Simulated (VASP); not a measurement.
All values below come from PBEsol GGA, VASP's PBE PAW potentials (set 64) (plane waves; VASP 6.6.1).

A VASP calculation is set up with these files.

INCAR:
```
SYSTEM = CsPbCl3
PREC = Accurate
ENCUT = 400
EDIFF = 1E-7
NELM = 100
ALGO = Normal
LREAL = .FALSE.
LASPH = .TRUE.
ISMEAR = 0
SIGMA = 0.01
GGA = PS
LMAXMIX = 4
LWAVE = .FALSE.
LCHARG = .FALSE.
LOPTICS = .TRUE.
NBANDS = 78
NEDOS = 1001
CSHIFT = 0.1
```

**KPOINTS**
```
Automatic mesh
0
Gamma
5 5 5
0 0 0
```

POSCAR:
```
CsPbCl3
9.1465340
  0.4330127450   0.2500000658   0.3562488766
 -0.4330127450   0.2500000658   0.3562488766
  0.0000000000  -0.5000000247   0.3562488774
Cs Pb Cl
1 1 3
Cart
  0.0000000000   0.0000000535   0.5343733153
 -0.4330127450  -0.2499999589   0.7124977540
  0.2085847127  -0.3612792742   0.5343733157
  0.2085847127   0.3612793811   0.5343733149
 -0.4171694253   0.0000000535   0.5343733153
```

POTCAR, in this order: Cs_sv Pb_d Cl (PBE.64 set). Program: vasp_std.

Output of the run:

File OSZICAR:
```
       N       E                     dE             d eps       ncg     rms          rms(c)
DAV:   1     0.347105422531E+03    0.34711E+03   -0.13147E+04  2972   0.409E+02
DAV:   2     0.219920171664E+02   -0.32511E+03   -0.29497E+03  3268   0.135E+02
DAV:   3    -0.180196197696E+02   -0.40012E+02   -0.38857E+02  3496   0.549E+01
DAV:   4    -0.190749967932E+02   -0.10554E+01   -0.10530E+01  3648   0.956E+00
DAV:   5    -0.191019601598E+02   -0.26963E-01   -0.26958E-01  3872   0.160E+00    0.529E+00
DAV:   6    -0.184212017952E+02    0.68076E+00   -0.35454E-01  4570   0.500E+00    0.291E+00
DAV:   7    -0.183830110465E+02    0.38191E-01   -0.19257E-01  4416   0.150E+00    0.179E+00
DAV:   8    -0.183946935119E+02   -0.11682E-01   -0.47286E-02  3402   0.783E-01    0.904E-01
DAV:   9    -0.183902077467E+02    0.44858E-02   -0.46146E-03  3800   0.312E-01    0.218E-01
DAV:  10    -0.183906011847E+02   -0.39344E-03   -0.14653E-03  3362   0.800E-02    0.710E-02
DAV:  11    -0.183906420570E+02   -0.40872E-04   -0.45978E-05  3712   0.192E-02    0.510E-02
DAV:  12    -0.183906423163E+02   -0.25928E-06   -0.10601E-05  3362   0.872E-03    0.693E-03
DAV:  13    -0.183906426764E+02   -0.36014E-06   -0.20005E-06  3664   0.500E-03    0.312E-03
DAV:  14    -0.183906429565E+02   -0.28010E-06   -0.20764E-07  3666   0.122E-03    0.114E-03
DAV:  15    -0.183906429855E+02   -0.28973E-07   -0.21999E-08  2904   0.422E-04
   1 F= -.18390643E+02 E0= -.18390643E+02  d E =-.269934E-21
 imaginary and real dielectric function
```

### OUTCAR
```
------------------------ aborting loop because EDIFF is reached ----------------------------------------
  FORCE on cell =-STRESS in cart. coord.  units (eV):
  Direction    XX          YY          ZZ          XY          YZ          ZX
  --------------------------------------------------------------------------------------
  Total       -0.0541653     -0.0541653     -0.0781134      0.0000000     -0.0000000      0.0000000
  in kB       -0.4901363     -0.4901363     -0.7068398      0.0000000     -0.0000001      0.0000000
  external PRESSURE =      -0.5623708 kB  Pullay stress =       0.0000000 kB
  volume of cell :      177.06
      direct lattice vectors                 reciprocal lattice vectors
     3.960565795  2.286634102  3.258442462     0.126244589  0.072887346  0.102298357
    -3.960565795  2.286634102  3.258442462    -0.126244589  0.072887346  0.102298357
     0.000000000 -4.573267226  3.258442470     0.000000000 -0.145774691  0.102298379
 POSITION                                       TOTAL-FORCE (eV/Angst)
 -----------------------------------------------------------------------------------
      0.00000      0.00000      4.88766         0.000000     -0.000000      0.000000
      0.00000      0.00000      0.00000         0.000000     -0.000000      0.000000
      1.90783     -3.30445      4.88766         0.006981     -0.012091      0.000000
      1.90783      3.30445      4.88766         0.006981      0.012091     -0.000000
     -3.81565      0.00000      4.88766        -0.013962      0.000000     -0.000000
 -----------------------------------------------------------------------------------
    total drift:                               -0.000002      0.000000      0.000000
  FREE ENERGIE OF THE ION-ELECTRON SYSTEM (eV)
  ---------------------------------------------------
  free  energy   TOTEN  =       -18.3906429855 eV

  energy  without entropy=      -18.3906429855  energy(sigma->0) =      -18.39064299

 plasma frequency squared (from intraband transitions) (eV^2)
  --------------------------------------------------------------------------------------
       0.000       0.000       0.000
       0.000       0.000       0.000
       0.000       0.000       0.000

 plasma frequency squared (from interband transitions, int dw w eps(2)(w)) (eV^2)
  --------------------------------------------------------------------------------------
     267.517       0.000      -0.000       0.000      -0.000      -0.000
       0.000       0.000     267.517       0.000       0.000       0.000
       0.000       0.000       0.000      -0.000     267.556       0.000
```
(Selected blocks of OUTCAR.)

### OUTCAR
```
 val. band max:        1.0011606742   @ k =   0.4000   0.4000   0.4000

 cond. band min:       3.6987682063   @ k =   0.4000   0.4000   0.4000


 Fermi energy:         1.0651597260

 k-point     1 :       0.0000    0.0000    0.0000
  band No.  band energies     occupation
      1     -19.6587      2.00000
      2     -15.1066      2.00000
      3     -15.1066      2.00000
      4     -14.8679      2.00000
      5     -14.8679      2.00000
      6     -14.8652      2.00000
      7     -13.4569      2.00000
      8     -12.5835      2.00000
      9     -12.5835      2.00000
     10      -6.4475      2.00000
     11      -6.4475      2.00000
     12      -6.4435      2.00000
     13      -5.0628      2.00000
     14      -3.0151      2.00000
     15      -3.0015      2.00000
     16      -3.0015      2.00000
     17      -0.9638      2.00000
     18      -0.9638      2.00000
     19      -0.9384      2.00000
     20      -0.8537      2.00000
     21      -0.8537      2.00000
     22      -0.8370      2.00000
     23       4.8898      0.00000
     24       5.8846      0.00000
     25       5.8846      0.00000
     26       6.7697      0.00000
     27       6.7697      0.00000
     28       6.8290      0.00000
     29       7.6296      0.00000
     30       7.6296      0.00000
     31       7.7150      0.00000
     32       9.8524      0.00000
     33      10.0791      0.00000
     34      10.0791      0.00000
     35      12.0473      0.00000
     36      12.1002      0.00000
     37      12.1002      0.00000
     38      12.5827      0.00000
     39      12.5827      0.00000
     40      13.0746      0.00000
     41      14.2218      0.00000
     42      14.2672      0.00000
     43      14.2672      0.00000
     44      14.4209      0.00000
     45      14.4209      0.00000
     46      15.2675      0.00000
     47      15.2675      0.00000
     48      15.5159      0.00000
     49      15.7836      0.00000
     50      16.1900      0.00000
     51      16.1900      0.00000
...
```

The band edges are the extremes on the 5 5 5 mesh, which misses the zone corner (0.5, 0.5, 0.5), where lead halide perovskites of this nearly cubic form have their gap; the gap read from them is thus too wide. The dielectric response may not be converged in the k-mesh; for small gaps it tends to come out too large. Unless said otherwise, spin-orbit coupling is left out, though it shifts the bands of the heavy elements here.

The structure comes from a computed database's CsPbCl3 entry (R32); how it stands against other phases isn't given here. It was relaxed first.
